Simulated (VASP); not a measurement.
Band gaps of ZnS (zinc blende) from VASP (PAW), without and with spin-orbit coupling. Semilocal levels are at their own relaxed cell, hybrids and mBJ at PBE's; 0.00 means no gap at that level.

The cell of the LDA run:

```
ZnS
1.0
    0.00000     2.64926     2.64926
    2.64926     0.00000     2.64926
    2.64926     2.64926     0.00000
Zn S
1 1
Direct
  0.00000   0.00000   0.00000
  0.25000   0.25000   0.25000
```

```json
[
 {"level": "LDA", "gap without SOC (eV)": "2.15", "gap with SOC (eV)": "___", "shift (eV)": "___"},
 {"level": "PBE", "gap without SOC (eV)": "2.02", "gap with SOC (eV)": "___", "shift (eV)": "___"},
 {"level": "r2SCAN", "gap without SOC (eV)": "2.73", "gap with SOC (eV)": "2.71", "shift (eV)": "-0.02"}
]
```

Question: Some entries are withheld; supply them.

Answer: 
- PBE, gap with SOC (eV): 2.00
- PBE, shift (eV): -0.02
- LDA, gap with SOC (eV): 2.13
- LDA, shift (eV): -0.02

Only levels that ran to the end are used. Left out are those held back, those with too coarse a band path, GW runs whose mesh misses a band edge, hybrids' fits of cells that aren't cubic and levels without matching references; a question may draw on a part of the rest.

The compound is ZnS in the zinc blende structure.
